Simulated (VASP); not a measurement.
OSZICAR of a VASP run on Mg₂Sn (antifluorite):

**OSZICAR**
```
       N       E                     dE             d eps       ncg     rms          rms(c)
DAV:   1     0.887332944752E+02    0.88733E+02   -0.85036E+03   520   0.140E+03
DAV:   2    -0.714353616931E+00   -0.89448E+02   -0.87693E+02   530   0.311E+02
DAV:   3    -0.754675566210E+01   -0.68324E+01   -0.67752E+01   685   0.854E+01
DAV:   4    -0.771470493446E+01   -0.16795E+00   -0.16793E+00   581   0.144E+01
DAV:   5    -0.772140692906E+01   -0.67020E-02   -0.67019E-02   752   0.272E+00    0.319E+00
DAV:   6    -0.748161433878E+01    0.23979E+00   -0.27809E-01   625   0.234E+00    0.179E+00
DAV:   7    -0.741972050937E+01    0.61894E-01   -0.21863E-01   620   0.313E+00    0.476E-01
DAV:   8    -0.742113274808E+01   -0.14122E-02   -0.16189E-02   615   0.172E+00    0.167E-01
DAV:   9    -0.742136221615E+01   -0.22947E-03   -0.18056E-03   650   0.535E-01    0.435E-02
DAV:  10    -0.742132675143E+01    0.35465E-04   -0.18294E-04   601   0.894E-02    0.171E-02
DAV:  11    -0.742134220681E+01   -0.15455E-04   -0.50422E-05   583   0.701E-02    0.130E-02
DAV:  12    -0.742134206888E+01    0.13793E-06   -0.34090E-06   663   0.171E-02
   1 F= -.74213421E+01 E0= -.74214051E+01  d E =-.742134E+01
       N       E                     dE             d eps       ncg     rms          rms(c)
DAV:   1    -0.742424018075E+01   -0.28980E-02   -0.54818E-02   650   0.390E+00    0.264E-01
DAV:   2    -0.742206938918E+01    0.21708E-02   -0.41383E-03   635   0.107E+00    0.118E-01
DAV:   3    -0.742164038997E+01    0.42900E-03   -0.10954E-03   650   0.528E-01    0.233E-02
DAV:   4    -0.742161647920E+01    0.23911E-04   -0.48345E-05   567   0.650E-02    0.671E-03
DAV:   5    -0.742161502935E+01    0.14498E-05   -0.27857E-06   598   0.139E-02    0.252E-03
DAV:   6    -0.742161556804E+01   -0.53869E-06   -0.10327E-06   295   0.167E-02
   2 F= -.74216156E+01 E0= -.74217092E+01  d E =-.273499E-03
```

Task: Which electronic solver shows in the log?

Result: It is blocked Davidson (ALGO = Normal, or the opening steps of other solvers). The INCAR had ALGO = Normal.

Task: Can the final energy be trusted as converged?

Result: Self-consistency was reached. It stopped with EDIFF = 1E-6, NELM = 100, NSW = 60 and EDIFFG = -0.02 after 2 ionic steps (PBE GGA, plane waves, VASP's PBE PAW potentials (set 64)).

The compound is Mg2Sn in the antifluorite structure. This run relaxes it. Symmetry was kept, so distortions that lower it aren't found. The start is the result of an earlier pass.
